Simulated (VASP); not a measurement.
Output of a VASP run:

OSZICAR:
```
       N       E                     dE             d eps       ncg     rms          rms(c)
DAV:   1     0.245565091899E+01    0.24557E+01   -0.42072E+03  1008   0.813E+02
DAV:   2    -0.143660174412E+01   -0.38923E+01   -0.38579E+01  1168   0.475E+01
DAV:   3    -0.146116868968E+01   -0.24567E-01   -0.24536E-01  1272   0.441E+00
DAV:   4    -0.146122444433E+01   -0.55755E-04   -0.55750E-04  1368   0.166E-01
DAV:   5    -0.146122469864E+01   -0.25431E-06   -0.25424E-06  1304   0.741E-03    0.779E+00
DAV:   6    -0.146972884392E+01   -0.85041E-02   -0.10940E-03  1240   0.311E-01    0.467E+00
DAV:   7    -0.147456360406E+01   -0.48348E-02   -0.23504E-03  1192   0.481E-01    0.510E-02
DAV:   8    -0.147456773288E+01   -0.41288E-05   -0.53062E-05  1080   0.724E-02    0.159E-02
DAV:   9    -0.147456948065E+01   -0.17478E-05   -0.58520E-06  1312   0.246E-02    0.336E-03
DAV:  10    -0.147456857608E+01    0.90457E-06   -0.22285E-06   976   0.119E-02    0.266E-03
DAV:  11    -0.147456863905E+01   -0.62968E-07   -0.82408E-08   984   0.259E-03
   1 F= -.14745686E+01 E0= -.14740488E+01  d E =-.103976E-02
```

OUTCAR:
```
------------------------ aborting loop because EDIFF is reached ----------------------------------------
  FORCE on cell =-STRESS in cart. coord.  units (eV):
  Direction    XX          YY          ZZ          XY          YZ          ZX
  --------------------------------------------------------------------------------------
  Total        0.0594421      0.0317339      0.0317339      0.0000000      0.0000000      0.0000000
  in kB        2.4128124      1.2881081      1.2881081      0.0000000      0.0000000      0.0000000
  external PRESSURE =       1.6630095 kB  Pullay stress =       0.0000000 kB
  volume of cell :       39.47
      direct lattice vectors                 reciprocal lattice vectors
     0.000000000  2.711473264  2.711473264    -0.186264239  0.184401597  0.184401597
     2.684358531  0.000000000  2.711473264     0.186264239 -0.184401597  0.184401597
     2.684358531  2.711473264  0.000000000     0.186264239  0.184401597 -0.184401597
 POSITION                                       TOTAL-FORCE (eV/Angst)
 -----------------------------------------------------------------------------------
      0.00000      0.00000      0.00000         0.000000      0.000000      0.000000
 -----------------------------------------------------------------------------------
    total drift:                               -0.000000     -0.000000     -0.000000
  FREE ENERGIE OF THE ION-ELECTRON SYSTEM (eV)
  ---------------------------------------------------
  free  energy   TOTEN  =        -1.4745686390 eV

  energy  without entropy=       -1.4735288835  energy(sigma->0) =       -1.47404876
```
(Selected blocks of OUTCAR.)

POSCAR:
```
Yb
1
    0.0000000000     2.7114732638     2.7114732638
    2.6843585312     0.0000000000     2.7114732638
    2.6843585312     2.7114732638     0.0000000000
Yb
1
Direct
  0.0000000000   0.0000000000   0.0000000000
```

Task: Write an INCAR and KPOINTS that could have produced this output.

Result: This is not unique; one that fits is the input of the run itself, PBE GGA, plane waves, VASP's PBE PAW potentials (set 64).

INCAR:
```
! general
SYSTEM  = Yb
PREC    = Accurate
ENCUT   = 480
LREAL   = .FALSE.
LASPH   = .TRUE.

! electronic loop
EDIFF   = 1E-7
NELM    = 100
ALGO    = Normal
LMAXMIX = 6

! smearing
ISMEAR  = 0
SIGMA   = 0.05

! functional
GGA     = PE

! ions
ISIF    = 2

! output
LWAVE   = .FALSE.
LCHARG  = .FALSE.
```

KPOINTS:
```
Automatic mesh
0
G
  8 8 8
0 0 0
```

POTCAR, in this order: Yb_2 (PBE.64 set). Program: vasp_std.

The 4f electrons are frozen in the core of the lanthanide potential, so 4f levels, which can set the real gap, and their magnetism are missing.

The compound is Yb in the fcc structure. This cell was strained or had an atom moved on purpose.
